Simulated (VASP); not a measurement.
Level of theory: PBE GGA, VASP's PBE PAW potentials (set 64) (plane waves; VASP).

Input for VASP

**INCAR**
```
ENCUT  =  400   ! plane-wave cut-off (eV)
EDIFF  =  1E-6   ! SCF stop (eV)
LDIPOL  =  .TRUE.
NELM  =  100
SIGMA  =  0.1
ALGO  =  Normal   ! blocked Davidson
LCHARG  =  .FALSE.
SYSTEM  =  AuAl2(110) slab
LREAL  =  Auto
IDIPOL  =  3
LMAXMIX  =  6   ! l cut-off of mixed one-centre charges
PREC  =  Normal
ISMEAR  =  1   ! Methfessel-Paxton
GGA  =  PE   ! PBE
LWAVE  =  .FALSE.
LASPH  =  .TRUE.   ! aspherical one-centre terms
DIPOL  =  0.5 0.5 0.5
NELMIN  =  4
LVHAR  =  .TRUE.
LORBIT  =  11   ! lm-projected
```

**POSCAR**
```
AuAl2(110) slab
1
    4.2825520716     0.0000000000     0.0000000000
    0.0000000000     6.0564427746     0.0000000000
    0.0000000000     0.0000000000    27.9887621419
Al Au
12 6
Direct
  0.5000000000   0.2543971395   0.3078807539
  0.0000000000   0.2501776837   0.3852732377
  0.0000000000   0.7498223163   0.3852732377
  0.5000000000   0.7456028605   0.3078807539
  0.5000000000   0.2498989980   0.4622341131
  0.0000000000   0.2501010020   0.5377658869
  0.0000000000   0.7498989980   0.5377658869
  0.5000000000   0.7501010020   0.4622341131
  0.5000000000   0.2498223163   0.6147267623
  0.0000000000   0.2456028605   0.6921192461
  0.0000000000   0.7543971395   0.6921192461
  0.5000000000   0.7501776837   0.6147267623
  0.0000000000   0.0000000000   0.3098144429
  0.5000000000   0.5000000000   0.3861301875
  0.0000000000   0.0000000000   0.4614951664
  0.5000000000   0.5000000000   0.5385048336
  0.0000000000   0.0000000000   0.6138698125
  0.5000000000   0.5000000000   0.6901855571
```

KPOINTS:
```
Automatic
0
Gamma
7 5 1
0 0 0
```

POTCAR, in this order: Al Au (PBE.64 set). Program: vasp_std. Read from the step before: WAVECAR.

Unless said otherwise, spin-orbit coupling is left out, though it shifts the bands of the heavy elements here.

### Question
Estimate the energy per atom (σ→0), band gap (on the k-mesh).

### Answer

```json
{
 "energy per atom (σ→0)": "-3.804 eV/atom",
 "band gap (on the k-mesh)": "none (metal, semimetal or under 0.01 eV)"
}
```

### OSZICAR
```
       N       E                     dE             d eps       ncg     rms          rms(c)
DAV:   1    -0.684701022803E+02   -0.68470E+02   -0.42672E-04  1770   0.126E-01    0.284E-02
DAV:   2    -0.684700291590E+02    0.73121E-04   -0.89759E-04  1725   0.185E-01    0.213E-02
DAV:   3    -0.684699950287E+02    0.34130E-04   -0.12609E-04  1711   0.678E-02    0.566E-03
DAV:   4    -0.684699957041E+02   -0.67533E-06   -0.12058E-05  1811   0.118E-02    0.222E-03
DAV:   5    -0.684699957870E+02   -0.82980E-07   -0.37267E-07   937   0.361E-03
   1 F= -.68469996E+02 E0= -.68469666E+02  d E =-.988594E-03
```

The cell is a thin slab with vacuum, built from AuAl2 (fluorite): (110) face.
